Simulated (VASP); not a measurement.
Level of theory: PBE GGA, VASP's PBE PAW potentials (set 64) (plane waves; VASP).

VASP input:

**INCAR**
```
ALGO = Normal
EDIFF = 1E-6
ENCUT = 400
GGA = PE
ISIF = 2
ISMEAR = 1
KGAMMA = .TRUE.
KSPACING = 0.8
LASPH = .TRUE.
LCHARG = .FALSE.
LMAXMIX = 4
LREAL = .FALSE.
LWAVE = .FALSE.
NELM = 100
PREC = Accurate
SIGMA = 0.1
SYSTEM = TiSe2
```

### POSCAR
```
TiSe2
1
    1.8054000000    -3.1270450000     0.0000000000
    1.8054000000     3.1270450000     0.0000000000
    0.0000000000     0.0000000000     6.1302000000
Ti Se
1 2
Direct
  0.0000000000   0.0000000000   0.0000000000
  0.3333330000   0.6666670000   0.2550000000
  0.6666670000   0.3333330000   0.7450000000
```

POTCAR, in this order: Ti_sv Se (PBE.64 set). Program: vasp_std.

The run wrote:

OSZICAR:
```
       N       E                     dE             d eps       ncg     rms          rms(c)
DAV:   1     0.177616765133E+03    0.17762E+03   -0.99061E+03   192   0.122E+03
DAV:   2    -0.625668095589E+01   -0.18387E+03   -0.18045E+03   224   0.335E+02
DAV:   3    -0.210346612445E+02   -0.14778E+02   -0.14678E+02   296   0.894E+01
DAV:   4    -0.213568367080E+02   -0.32218E+00   -0.32194E+00   232   0.137E+01
DAV:   5    -0.213759756844E+02   -0.19139E-01   -0.19137E-01   312   0.257E+00    0.122E+01
DAV:   6    -0.203306013540E+02    0.10454E+01   -0.60582E+01   272   0.495E+01    0.148E+01
DAV:   7    -0.184108436173E+02    0.19198E+01   -0.51925E+01   280   0.408E+01    0.584E+00
DAV:   8    -0.179328977747E+02    0.47795E+00   -0.53437E+00   248   0.158E+01    0.280E+00
DAV:   9    -0.178301934963E+02    0.10270E+00   -0.61658E-01   248   0.560E+00    0.563E-01
DAV:  10    -0.178287355383E+02    0.14580E-02   -0.16374E-02   240   0.998E-01    0.271E-01
DAV:  11    -0.178289386127E+02   -0.20307E-03   -0.22361E-03   192   0.464E-01    0.524E-02
DAV:  12    -0.178289507326E+02   -0.12120E-04   -0.28378E-04   280   0.141E-01    0.631E-02
DAV:  13    -0.178289914471E+02   -0.40715E-04   -0.46527E-04   256   0.138E-01    0.771E-02
DAV:  14    -0.178289416511E+02    0.49796E-04   -0.17017E-04   240   0.879E-02    0.595E-03
DAV:  15    -0.178289436349E+02   -0.19838E-05   -0.66219E-06   224   0.194E-02    0.868E-03
DAV:  16    -0.178289437485E+02   -0.11366E-06   -0.18042E-06   144   0.963E-03
   1 F= -.17828944E+02 E0= -.17824454E+02  d E =-.134693E-01
```

OUTCAR:
```
------------------------ aborting loop because EDIFF is reached ----------------------------------------
  FORCE on cell =-STRESS in cart. coord.  units (eV):
  Direction    XX          YY          ZZ          XY          YZ          ZX
  --------------------------------------------------------------------------------------
  Total       -1.2578422     -1.2578426     -0.6362177      0.0000000      0.0000000      0.0000000
  in kB      -29.1155192    -29.1155280    -14.7266563      0.0000000      0.0000000      0.0000000
  external PRESSURE =     -24.3192345 kB  Pullay stress =       0.0000000 kB
  volume of cell :       69.22
      direct lattice vectors                 reciprocal lattice vectors
     1.805400000 -3.127045000  0.000000000     0.276946937 -0.159895364  0.000000000
     1.805400000  3.127045000  0.000000000     0.276946937  0.159895364  0.000000000
     0.000000000  0.000000000  6.130200000     0.000000000  0.000000000  0.163126815
  FREE ENERGIE OF THE ION-ELECTRON SYSTEM (eV)
  ---------------------------------------------------
  free  energy   TOTEN  =       -17.8289437485 eV

  energy  without entropy=      -17.8154744310  energy(sigma->0) =      -17.82445398
```
(Selected blocks of OUTCAR.)

The compound is TiSe2 in the 1T layered structure. The cell was not relaxed at this level. The run is one of a series of settings (KGAMMA = .TRUE., KSPACING = 0.8, KPOINTS file removed against the base run), some of them coarse on purpose.
